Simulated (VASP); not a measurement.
Here is the system:

```
CELL_PARAMETERS angstrom
      1.84316    -3.19244     0.00000
      1.84316     3.19244     0.00000
      0.00000     0.00000     6.34084
ATOMIC_POSITIONS crystal
  Zr 0.00000 0.00000 0.00000
  S  0.33333 0.66667 0.22838
  S  0.66667 0.33333 0.77162
```

Level of theory: PBE GGA, VASP's PBE PAW potentials (set 64) (plane waves; VASP 6.6.1). Numerical set-up: 480 eV cut-off, 6×6×4 Γ-centred mesh, Gaussian smearing of 0.050 eV, potentials Zr_sv S.

Without a dispersion term in the relaxation, distances and binding between the weakly bound layers, chains or molecules are unreliable, and so is what depends on them.

Each row applies one change to this cell, which was relaxed at other settings and keeps the small stress of the first row; at a fixed cut-off the stress holds a Pulay part, so it need not integrate to ΔE exactly. Stress is in GPa, positive when the cell is compressed; gaps are those on the k-mesh, and 0.00 means metallic.

```tsv
change	ΔE (meV/atom)	σxx	σyy	σzz	largest shear component, with its sign (GPa)	largest force (eV/Å)	gap (eV)
none	0.0	0.02	0.02	0.15	0.00	0.017	1.10
atom 3 (S) moved by 0.075 Å along y	3.6	0.58	-0.41	0.28	1.51	0.282	1.07
uniaxial strain of -2.0 % along y	5.4	1.10	3.45	1.41	-0.50	0.197	0.97
atom 3 (S) moved by -0.100 Å along y	7.4	-0.58	0.90	0.43	-2.32	0.471	1.03
uniaxial strain of +1.0 % along z	0.5	-0.55	-0.55	-0.87	0.00	0.171	1.06
uniaxial strain of -3.0 % along x	?	?	?	?	?	?	?
atom 3 (S) moved by 0.150 Å along y	?	?	?	?	?	?	?
uniaxial strain of -1.5 % along y	3.1	0.82	2.55	1.07	-0.36	0.141	1.00
```

Problem. What belongs in the gaps?

Solution. 
- uniaxial strain of -3.0 % along x, ΔE (meV/atom): 12.4
- uniaxial strain of -3.0 % along x, σxx: 5.37
- uniaxial strain of -3.0 % along x, σyy: 1.65
- uniaxial strain of -3.0 % along x, σzz: 2.10
- uniaxial strain of -3.0 % along x, largest shear component, with its sign (GPa): 0.75
- uniaxial strain of -3.0 % along x, largest force (eV/Å): 0.310
- uniaxial strain of -3.0 % along x, gap (eV): 0.87
- atom 3 (S) moved by 0.150 Å along y, ΔE (meV/atom): 13.7
- atom 3 (S) moved by 0.150 Å along y, σxx: 1.23
- atom 3 (S) moved by 0.150 Å along y, σyy: -0.68
- atom 3 (S) moved by 0.150 Å along y, σzz: 0.67
- atom 3 (S) moved by 0.150 Å along y, largest shear component, with its sign (GPa): 2.84
- atom 3 (S) moved by 0.150 Å along y, largest force (eV/Å): 0.533
- atom 3 (S) moved by 0.150 Å along y, gap (eV): 1.08

Failed runs are left out, and for metals the shear rows, which the mesh's noise covers.

The compound is ZrS2 in the 1T layered structure.
